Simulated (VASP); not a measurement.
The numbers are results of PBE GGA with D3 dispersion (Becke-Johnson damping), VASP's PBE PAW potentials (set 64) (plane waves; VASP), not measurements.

The input files of a VASP run:

File KPOINTS:
```
kpoints
0
G
  1 1 1
```

### POSCAR
```
Ba atom
13.0
  0.9230769231   0.0000000000   0.0000000000
  0.0000000000   0.9615384615   0.0000000000
  0.0000000000   0.0000000000   1.0000000000
Ba
1
Cartesian
  0.0000000000   0.0000000000   0.0000000000
```

**INCAR**
```
# general
SYSTEM =Ba atom
PREC   =Normal
ENCUT  =520
LREAL  =.FALSE.
LASPH  =.TRUE.   # aspherical one-centre terms
ISYM   =0

# electronic loop
EDIFF  =1E-6
NELM   =200   # most electronic steps
ALGO   =All   # all-band CG
LMAXMIX=4   # l cut-off of mixed one-centre charges

# smearing
ISMEAR =0   # Gaussian
SIGMA  =0.01

# functional
GGA    =PE   # PBE
IVDW   =12

# spin
ISPIN  =2
MAGMOM =0
NUPDOWN=0

# output
LWAVE  =.FALSE.
LCHARG =.FALSE.
LORBIT =10
```

POTCAR, in this order: Ba_sv (PBE.64 set). Program: vasp_gam. Read from the step before: WAVECAR.

What VASP printed:

OUTCAR:
```
 ion  position               nearest neighbor table
   1  0.000  0.000  0.000-
 Subroutine IBZKPT returns following result:
 Found      1 irreducible k-points:

 Following reciprocal coordinates:
            Coordinates               Weight
  0.000000  0.000000  0.000000      1.000000
   k-points           NKPTS =      1   k-points in BZ     NKDIM =      1   number of bands    NBANDS=      9
   number of dos      NEDOS =    301   number of ions     NIONS =      1
   total plane-waves  NPLWV = 392000
   dimension x,y,z NGX =    70 NGY =   70 NGZ =   80
   dimension x,y,z NGXF=   140 NGYF=  140 NGZF=  160
   ions per type =               1
   PREC   = normal    normal or accurate (medium, high low for compatibility)
   ISTART =      1    job   : 0-new  1-cont  2-samecut
   ICHARG =      0    charge: 1-file 2-atom 10-const
   ISPIN  =      2    spin polarized calculation?
   LNONCOLLINEAR =      F non collinear calculations
   LSORBIT =      F    spin-orbit coupling
   INIWAV =      1    electr: 0-lowe 1-rand  2-diag
   ENCUT  =  520.0 eV  38.22 Ry    6.18 a.u.  22.31 23.24 24.17*2*pi/ulx,y,z
   NELM   =    200;   NELMIN=  2; NELMDL=  0     # of ELM steps
   EDIFF  = 0.1E-05   stopping-criterion for ELM
   LREAL  =      F    real-space projection
   NLSPLINE    = F    spline interpolate recip. space projectors
   LMAXMIX     =    4 max onsite mixed and CHGCAR
   VOSKOWN=      0    Vosko Wilk Nusair interpolation
   EDIFFG = 0.1E-04   stopping-criterion for IOM
   NSW    =      0    number of steps for IOM
   NBLOCK =      1;   KBLOCK =      1    inner block; outer block
   IBRION =     -1    ionic relax: 0-MD 1-quasi-New 2-CG
   NFREE  =      0    steps in history (QN), initial steepest desc. (CG)
   ISIF   =      2    stress and relaxation
   ISYM   =      0    0-nonsym 1-usesym 2-fastsym
   TEIN   =    0.0    initial temperature
   TEBEG  =    0.0;   TEEND  =   0.0 temperature during run
   SMASS  =  -3.00    Nose mass-parameter (am)
   PSTRESS=    0.0 pullay stress
   NELECT =      10.0000    total number of electrons
...
```

File OSZICAR:
```
       N       E                     dE             d eps       ncg     rms           ort
SDA:   1    -0.424187676888E-01   -0.42419E-01    0.00000E+00     9   0.437E-07   0.000E+00
CGA:   2    -0.424187894492E-01   -0.21760E-07   -0.23103E-07     9   0.534E-08  -0.590E-08
   1 F= -.47540185E-01 E0= -.47540185E-01  d E =-.247471E-21  mag=    -0.0000
```

OUTCAR:
```
------------------------ aborting loop because EDIFF is reached ----------------------------------------
 Edisp (eV)   -0.00512
  FORCE on cell =-STRESS in cart. coord.  units (eV):
  Direction    XX          YY          ZZ          XY          YZ          ZX
  --------------------------------------------------------------------------------------
  Total      -0.07810    -0.05407    -0.03655    -0.00001     0.00000     0.00000
  in kB      -0.06417    -0.04443    -0.03003    -0.00000     0.00000     0.00000
  external pressure =       -0.05 kB  Pullay stress =        0.00 kB
  volume of cell :     1950.00
      direct lattice vectors                 reciprocal lattice vectors
    12.000000000  0.000000000  0.000000000     0.083333333  0.000000000  0.000000000
     0.000000000 12.500000000  0.000000000     0.000000000  0.080000000  0.000000000
     0.000000000  0.000000000 13.000000000     0.000000000  0.000000000  0.076923077
 POSITION                                       TOTAL-FORCE (eV/Angst)
 -----------------------------------------------------------------------------------
      0.00000      0.00000      0.00000         0.000115      0.000076      0.000001
 -----------------------------------------------------------------------------------
    total drift:                                0.000115      0.000076      0.000001
  FREE ENERGIE OF THE ION-ELECTRON SYSTEM (eV)
  ---------------------------------------------------
  free  energy   TOTEN  =        -0.0475401854 eV

  energy  without entropy=       -0.0475401854  energy(sigma->0) =       -0.04754019

 total charge

# of ion       s       p       d       tot
------------------------------------------
    1        2.169   5.562   0.000   7.730

 magnetization (x)

# of ion       s       p       d       tot
------------------------------------------
    1       -0.000  -0.000  -0.000  -0.000
```
(Selected blocks of OUTCAR.)

The atom is in its closed-shell 6s² ground state. Its dispersion energy (Edisp) comes from its periodic images, since a lone atom has none.

The cell is a free atom in a box.
